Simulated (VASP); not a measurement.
OSZICAR of a VASP run on Cu3N (relaxed from the ReO3 structure, space group Pm-3m):

**OSZICAR**
```
       N       E                     dE             d eps       ncg     rms          rms(c)
DAV:   1     0.310034569534E+03    0.31003E+03   -0.12071E+04 10562   0.892E+02
DAV:   2     0.158868580922E+02   -0.29415E+03   -0.24682E+03  7736   0.221E+02
DAV:   3    -0.496570557447E+02   -0.65544E+02   -0.59542E+02  8476   0.859E+01
DAV:   4    -0.522705146583E+02   -0.26135E+01   -0.25975E+01  9025   0.201E+01
DAV:   5    -0.522998838342E+02   -0.29369E-01   -0.29362E-01  8955   0.209E+00    0.156E+01
DAV:   6    -0.439380569785E+02    0.83618E+01   -0.11910E+01 10590   0.629E+01    0.119E+01
DAV:   7    -0.406879111966E+02    0.32501E+01   -0.43542E+00 10738   0.313E+01    0.230E+00
DAV:   8    -0.407291251683E+02   -0.41214E-01   -0.27728E-01 10991   0.484E+00    0.157E+00
DAV:   9    -0.406896089773E+02    0.39516E-01   -0.14464E-01  9466   0.472E+00    0.113E+00
DAV:  10    -0.407128104524E+02   -0.23201E-01   -0.72035E-02 10304   0.291E+00    0.197E-01
DAV:  11    -0.407175050381E+02   -0.46946E-02   -0.43475E-03  8815   0.349E-01    0.990E-02
DAV:  12    -0.407188703552E+02   -0.13653E-02   -0.90310E-04 10094   0.242E-01    0.275E-02
DAV:  13    -0.407189550704E+02   -0.84715E-04   -0.82245E-05  9556   0.557E-02    0.131E-02
DAV:  14    -0.407189569860E+02   -0.19156E-05   -0.21670E-05  8952   0.270E-02    0.178E-02
DAV:  15    -0.407190032513E+02   -0.46265E-04   -0.12746E-05 10130   0.315E-02    0.346E-03
DAV:  16    -0.407190037293E+02   -0.47802E-06   -0.87312E-07  9997   0.603E-03    0.130E-03
DAV:  17    -0.407190038852E+02   -0.15589E-06   -0.10312E-07  8185   0.177E-03    0.443E-04
DAV:  18    -0.407190039141E+02   -0.28873E-07   -0.35095E-08  7097   0.104E-03
   1 F= -.40719004E+02 E0= -.40719004E+02  d E =-.283027E-16
 imaginary and real dielectric function
```

**Question.** Which electronic solver shows in the log?

**Answer.** It is blocked Davidson (ALGO = Normal, or the opening steps of other solvers). The INCAR had ALGO = Normal.

**Question.** Can the final energy be trusted as converged?

**Answer.** The calculation finished and met its thresholds. It stopped with EDIFF = 1E-7, NELM = 100 (r2SCAN meta-GGA, plane waves, VASP's PBE PAW potentials (set 64)). The dielectric response may not be converged in the k-mesh.

The structure was generated: Cu3N was put into the ReO3 type (Pm-3m) with N on the Re site and Cu on the O sites (anti-ReO3), which is its known structure. It was relaxed first, which changed the volume by +23 %.
